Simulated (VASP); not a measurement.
Calculation: PBE GGA, VASP's PBE PAW potentials (set 64) (plane waves; VASP).

VASP input:

### KPOINTS
```
Automatic mesh
0
Gamma
10 10 1
0 0 0
```

### POSCAR
```
Ta(110) slab
1
    2.8748835825     0.0000000000     0.0000000000
   -0.9582945275     2.7104663608     0.0000000000
    0.0000000000     0.0000000000    29.1732192628
Ta
6
Direct
  0.7500000000   0.2500000000   0.3023213290
  0.2500000000   0.7500000000   0.3789106641
  0.7500000000   0.2500000000   0.4597867351
  0.2500000000   0.7500000000   0.5402132649
  0.7500000000   0.2500000000   0.6210893359
  0.2500000000   0.7500000000   0.6976786710
```

**INCAR**
```
SYSTEM=Ta(110) slab
PREC=Normal; ENCUT=400; LREAL=.FALSE.
LASPH=.TRUE.
EDIFF=1E-6; NELM=100; NELMIN=4
ALGO=Normal; LMAXMIX=6
ISMEAR=1; SIGMA=0.1
GGA=PE
LWAVE=.FALSE.; LCHARG=.FALSE.; LORBIT=11
LVHAR=.TRUE.
DIPOL=0.5 0.5 0.5
LDIPOL=.TRUE.; IDIPOL=3
```

POTCAR, in this order: Ta_pv (PBE.64 set). Program: vasp_std. Read from the step before: WAVECAR.

Unless said otherwise, spin-orbit coupling is left out, though it shifts the bands of the heavy elements here.

### Question
What does the run give for the energy per atom (σ→0), band gap (on the k-mesh)?

### Answer

The energy per atom (σ→0) comes out as -11.430 eV/atom and the band gap (on the k-mesh) is none (metal, semimetal or under 0.01 eV).

**OSZICAR**
```
       N       E                     dE             d eps       ncg     rms          rms(c)
DAV:   1    -0.685838448299E+02   -0.68584E+02   -0.53070E-03  3285   0.465E-01    0.155E-01
DAV:   2    -0.686190785348E+02   -0.35234E-01   -0.19039E-01  3306   0.271E+00    0.765E-01
DAV:   3    -0.685820072575E+02    0.37071E-01   -0.12685E-01  3439   0.259E+00    0.315E-02
DAV:   4    -0.685822487555E+02   -0.24150E-03   -0.24523E-03  3046   0.169E-01    0.598E-03
DAV:   5    -0.685822587387E+02   -0.99832E-05   -0.84792E-05  2997   0.311E-02    0.663E-03
DAV:   6    -0.685822589963E+02   -0.25767E-06   -0.27518E-06  2387   0.829E-03
   1 F= -.68582259E+02 E0= -.68582138E+02  d E =-.361982E-03
```

The cell is a thin slab with vacuum, built from Ta (bcc): (110) face.
